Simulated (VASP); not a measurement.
ZnPt (space group P4/mmm): the measured cell of entry 1522602 of the Crystallography Open Database is

```
CELL_PARAMETERS angstrom
      2.86400     0.00000     0.00000
      0.00000     2.86400     0.00000
      0.00000     0.00000     3.51000
ATOMIC_POSITIONS crystal
  Pt 0.00000 0.00000 0.00000
  Zn 0.50000 0.50000 0.50000
```

All values below come from PBEsol GGA, VASP's PBE PAW potentials (set 64) (plane waves; VASP). Run with 400 eV cut-off, 14×14×12 Γ-centred mesh, tetrahedra with Blöchl corrections, potentials Pt Zn.

The calculation is for a static lattice at zero pressure; the measurement, whose temperature isn't given here, holds thermal and zero-point expansion. The entry's conditions were not checked, so it may have been measured under pressure.

Task: How far does the relaxed conventional cell lie from the measured one?

Result: 
|  | measured | computed | difference |
|---|---|---|---|
| a (Å) | 2.864 | 2.835 | -1.0 % |
| c (Å) | 3.510 | 3.475 | -1.0 % |
| V (Å³/atom) | 14.40 | 13.96 | -3.0 % |

The structure comes from a measured ZnPt entry (P4/mmm) of the Crystallography Open Database, whose conditions weren't checked. It was relaxed first. Symmetry was kept, so distortions that lower it aren't found.
